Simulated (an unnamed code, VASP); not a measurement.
# H18C9SN2O3 (free surface of ionic liquid BMIM+ methanesulfonate at 350 K) in two plane-wave programs, part 2 of 2

Aim: how closely do two programs agree when they are given the same cell, functional and k mesh? Of the first pair: The structure shown is the start of the unnamed-code relaxation below; VASP solves that cell, so the two are compared at the walk's first step.

VASP 6.6.1 and the unnamed code.

So far: Set-up; the unnamed code: relaxation, PBE with D3(BJ).

### 3. VASP: single point, PBE with D3(BJ), start cell, pair 1

Level of this step: PBE with D3(BJ); plane waves and PAW (C, N, H, S, O) (VASP).

The same cell, functional and mesh now go to VASP, with its own data sets.

Lines of VASP's logs that name or quote its potential files are left out.

Input file INCAR:

```
SYSTEM = H18C9SN2O3
PREC = Accurate
ENCUT = 520
EDIFF = 1E-06
NELM = 120
ISMEAR = 0
SIGMA = 0.01
LREAL = Auto
ALGO = Normal
GGA = PE
IVDW = 12
NBANDS = 268
LORBIT = 11
LWAVE = .FALSE.
LCHARG = .FALSE.
ISIF = 2
LASPH = .TRUE.
GGA_COMPAT = .FALSE.
EFERMI = MIDGAP
```

Input file POSCAR:

```
H18C9SN2O3
1.0
   10.6651600000      0.0000000000      0.0000000000
    0.0000000000     10.6651600000      0.0000000000
    0.0000000000      0.0000000000     21.7954600000
C N H S O
36 8 72 4 12
Direct
    0.3259491653      0.4518356968      0.6422300791
    0.4425812646      0.3611666398      0.6490984820
    0.4045790218      0.2271695877      0.6676895097
    0.3449737275      0.1545968368      0.6156006801
    0.4125488975      0.2121955976      0.5102622289
    0.4871469345      0.1575972606      0.4712908101
    0.6290013464      0.9645237390      0.4688086418
    0.4898660686      0.0371583736      0.5506605504
    0.2429499417      0.1547281053      0.1253793221
    0.2178495212      0.0824741495      0.1845017265
    0.3365631645      0.0849307465      0.2222205909
    0.2968169254      0.0605898083      0.2885417422
    0.2928038585      0.8271793391      0.2841692719
    0.2094202056      0.7345600066      0.2984979441
    0.9878989157      0.7324222046      0.3308487180
    0.1216390565      0.9175108484      0.3165705151
    0.1361161014      0.1016112276      0.8198817552
    0.0909315941      0.9695025672      0.8125499531
    0.0597459391      0.9582134727      0.7453983536
    0.0817521725      0.8200908378      0.7290279719
    0.0989202225      0.7309501217      0.6225195522
    0.0136425520      0.6885410064      0.5807585616
    0.7747656857      0.7112035825      0.5707518905
    0.9120819566      0.7805696305      0.6547693878
    0.7798570298      0.3797036331      0.6824586405
    0.7969219402      0.2596866807      0.6450884726
    0.8488198958      0.3064089053      0.5870993317
    0.8526829415      0.2060072235      0.5434388630
    0.0442374985      0.2161899118      0.4729104135
    0.0635058452      0.2376429421      0.4096587087
[... 96 atom lines left out ...]
    0.5939057642      0.7322440545      0.6784899240
    0.4321079102      0.8907601949      0.6800085889
    0.6469195024      0.9349789408      0.7148185907
    0.8637470043      0.9832857641      0.2949788626
    0.7411234337      0.1179260321      0.2278410274
    0.6627373617      0.0768389785      0.3309680089
```

Input file KPOINTS:

```
Automatic mesh
0
Gamma
1 1 1
0 0 0
```

Potentials, in the order of the species: C, N, H, S and O (PBE family, release 64).

On the command line:

```bash
$ export OMP_NUM_THREADS=3
$ mpirun -np 1 vasp_gam
```

Numbers of over 12 decimals in the logs are rounded to 6 here.

Log:

```text
[banner, memory and clock lines left out]
running    1 mpi-ranks, on    1 nodes
[...]
Offloading initialized ...    1 GPUs detected
[...]
LDA part: xc-table for (Slater+PW92), standard interpolation
 POSCAR, INCAR and KPOINTS ok, starting setup
[...]
entering main loop
       N       E                     dE             d eps       ncg     rms          rms(c)
DAV:   1     0.314572364085E+04    0.31457E+04   -0.16071E+05   552   0.112E+03
DAV:   2    -0.309067762524E+03   -0.34548E+04   -0.32749E+04   728   0.269E+02
DAV:   3    -0.811745504401E+03   -0.50268E+03   -0.49899E+03   664   0.109E+02
DAV:   4    -0.827646999713E+03   -0.15901E+02   -0.15826E+02   688   0.230E+01
[...]
DAV:  25    -0.748344856131E+03   -0.50516E-05   -0.38965E-07   448   0.134E-03    0.465E-04
DAV:  26    -0.748344857724E+03   -0.15925E-05   -0.19203E-07   432   0.877E-04    0.256E-04
DAV:  27    -0.748344858305E+03   -0.58122E-06   -0.91761E-08   464   0.557E-04
   1 F= -.75419300E+03 E0= -.75419300E+03  d E =0.000000E+00
```

Parts of OUTCAR (step 3):

```text
  FREE ENERGIE OF THE ION-ELECTRON SYSTEM (eV)
  ---------------------------------------------------
  free  energy   TOTEN  =      -754.1930005359 eV

  energy  without entropy=     -754.1930005359  energy(sigma->0) =     -754.19300054
```

### 4. Side by side

Known differences besides the potentials themselves: fixed occupations in the unnamed code, narrow Gaussian smearing in VASP; the cutoff is 420 eV in the unnamed code and 520 eV in VASP (PREC = Accurate, projectors in real space). Total energies have different zeros and are not compared.

Forces on 9 of the 132 atoms, those with the largest forces and the largest differences (eV/Å; atoms numbered as in POSCAR):

| atom | unnamed code x, y, z | VASP x, y, z |
| --- | --- | --- |
| C5 | -2.239, 2.007, 1.559 | -2.279, 2.080, 1.529 |
| C6 | 3.659, -1.218, -3.810 | 3.673, -1.183, -3.873 |
| C25 | -3.381, -2.272, -0.198 | -3.367, -2.264, -0.186 |
| C28 | -1.766, -1.163, -3.602 | -1.747, -1.180, -3.608 |
| N43 | 1.997, -0.389, -2.712 | 1.977, -0.398, -2.671 |
| S117 | 1.153, -2.223, -3.186 | 1.197, -2.193, -3.019 |
| O124 | -2.343, -0.425, -0.757 | -2.017, -0.294, -0.680 |
| O126 | 0.305, 2.316, -1.652 | 0.141, 2.106, -1.402 |
| O127 | 0.718, -2.376, -2.074 | 0.588, -2.067, -1.917 |

The forces differ by 61 meV/Å r.m.s., which is 5.6 % of the r.m.s. force of 1.086 eV/Å (both taken over all components). Where the cell holds vacuum, a pressure given here is an average over it and none of the material.

### 5. The unnamed code: relaxation, PBE with D3(BJ)

This run makes the geometry at which the two programs are then compared.

The structure compared here is the end of the unnamed-code relaxation.

This is the run of step 2 again, met here at its other cell.

### 6. VASP: single point, PBE with D3(BJ), relaxed atoms in a fixed cell, pair 2

The same cell, functional and mesh now go to VASP, with its own data sets.

INCAR is that of step 3.

Input file POSCAR:

```
H18C9SN2O3
1.0
   10.6651600000      0.0000000000      0.0000000000
    0.0000000000     10.6651600000      0.0000000000
    0.0000000000      0.0000000000     21.7954600000
C N H S O
36 8 72 4 12
Direct
    0.4793200000      0.4445100000      0.5670100000
    0.5208300000      0.3219600000      0.5971500000
    0.4123000000      0.2389000000      0.6189300000
    0.3301400000      0.1863600000      0.5674400000
    0.4471500000      0.1285900000      0.4697300000
    0.5062800000      0.0227200000      0.4491400000
    0.5455100000      0.8061900000      0.4924900000
    0.4282800000      0.9813800000      0.5414000000
    0.1721400000      0.3329700000      0.1751800000
    0.1777700000      0.2595700000      0.2352500000
    0.3118400000      0.2241000000      0.2528800000
    0.3246000000      0.1656700000      0.3165100000
    0.3312400000      0.9283700000      0.3172400000
    0.2443100000      0.8346100000      0.3222000000
    0.0093800000      0.8288700000      0.3394000000
    0.1443700000      0.0165600000      0.3285800000
    0.0952500000      0.1768200000      0.7266200000
    0.1540300000      0.0478300000      0.7367300000
    0.0693400000      0.9417500000      0.7137600000
    0.1378200000      0.8169400000      0.7151500000
    0.1105900000      0.5913500000      0.6830700000
    0.0266400000      0.5260400000      0.6480000000
    0.8313100000      0.5842500000      0.5873000000
    0.9625300000      0.7231600000      0.6525200000
    0.7334100000      0.0472600000      0.6540100000
    0.7467100000      0.0290500000      0.5848900000
    0.8385700000      0.1205900000      0.5555900000
    0.8473100000      0.1036100000      0.4860800000
    0.0590300000      0.2007900000      0.4654500000
    0.0995400000      0.3115300000      0.4406100000
[... 96 atom lines left out ...]
    0.4008600000      0.6430700000      0.6914600000
    0.4206500000      0.8692200000      0.6697500000
    0.5944600000      0.7271600000      0.6437000000
    0.6541400000      0.9971900000      0.3226700000
    0.8594100000      0.1051600000      0.3264700000
    0.6664600000      0.2172800000      0.3567400000
```

KPOINTS is that of step 3.

Log:

```text
[... set-up lines as in an earlier step ...]
 entering main loop
       N       E                     dE             d eps       ncg     rms          rms(c)
DAV:   1     0.319358769703E+04    0.31936E+04   -0.16015E+05   552   0.112E+03
DAV:   2    -0.294597191024E+03   -0.34882E+04   -0.32990E+04   724   0.269E+02
DAV:   3    -0.813067514046E+03   -0.51847E+03   -0.51468E+03   680   0.110E+02
DAV:   4    -0.829726434617E+03   -0.16659E+02   -0.16571E+02   696   0.232E+01
[...]
DAV:  26    -0.756590178512E+03   -0.38682E-05   -0.21950E-07   480   0.747E-04    0.306E-04
DAV:  27    -0.756590180231E+03   -0.17187E-05   -0.13618E-07   440   0.525E-04    0.141E-04
DAV:  28    -0.756590180721E+03   -0.48991E-06   -0.51262E-08   464   0.314E-04
   1 F= -.76312896E+03 E0= -.76312896E+03  d E =0.000000E+00
```

Parts of OUTCAR (step 6):

```text
  FREE ENERGIE OF THE ION-ELECTRON SYSTEM (eV)
  ---------------------------------------------------
  free  energy   TOTEN  =      -763.1289560981 eV

  energy  without entropy=     -763.1289560981  energy(sigma->0) =     -763.12895610
```

### 7. Side by side

Compared:

| quantity | unnamed code | VASP | difference |
| --- | --- | --- | --- |
| gap on the k mesh (eV) | 3.551 | 3.552 | -0.001 |

Forces on 9 of the 132 atoms, those with the largest forces and the largest differences (eV/Å; atoms numbered as in POSCAR):

| atom | unnamed code x, y, z | VASP x, y, z |
| --- | --- | --- |
| O122 | 0.000, -0.002, -0.005 | 0.009, -0.175, -0.098 |
| O124 | 0.044, 0.028, 0.013 | 0.180, 0.113, 0.073 |
| O125 | 0.007, -0.035, -0.042 | 0.041, -0.127, -0.195 |
| O126 | -0.010, -0.012, 0.006 | -0.101, -0.121, 0.137 |
| O127 | -0.001, 0.011, 0.001 | 0.119, 0.166, -0.017 |
| O129 | 0.011, 0.001, -0.001 | -0.140, 0.034, 0.119 |
| O130 | 0.011, 0.034, 0.001 | 0.101, 0.193, -0.010 |
| O131 | -0.018, 0.001, -0.006 | -0.208, 0.020, -0.033 |
| O132 | 0.004, -0.025, -0.015 | 0.076, -0.148, -0.119 |

The forces differ by 39 meV/Å r.m.s., where the r.m.s. force is 0.008 eV/Å in the unnamed code and 0.042 eV/Å in VASP: the atoms lie near their places of rest in the unnamed code, so a percentage would say little (all taken over all components). A gap on the mesh is an upper bound, since the band edges may lie between its points. Where the cell holds vacuum, a pressure given here is an average over it and none of the material.

### 8. Summary of results

```yaml
r_m_s_force_difference_single_point_pbe_with_d3_bj_start_cell_pair_1: 5.6 % of the r.m.s. force
r_m_s_force_difference_single_point_pbe_with_d3_bj_relaxed_atoms_in_a_fixed_cell_pair_2: 39 meV/Å
```

**Reading.** The r.m.s. force difference is 39 meV/Å (single point, PBE with D3(BJ), relaxed atoms in a fixed cell, pair 2), beyond the 12 meV/Å picked in this series as the mark of a large difference. What causes the difference of the single point, PBE with D3(BJ), start cell, pair 1 pair stays open here. What causes the difference of the single point, PBE with D3(BJ), relaxed atoms in a fixed cell, pair 2 pair stays open here. How closely two codes agree says nothing of how well the functional describes the real material.

[Lines on the potential files, build, host, timing and source positions are cut from VASP's logs without a mark.]

[Logs are printed without paths, hosts, clocks, repeated set-up lines and the standing remarks that a program may print on its own settings, such as how far it seeks lower states.]

[Hosts, paths, dates, database ids (printed as entryN), source tags and the programs' standing remarks are cut or masked in the printed files.]

[VASP runs that did not converge can be left out without a line of their own.]
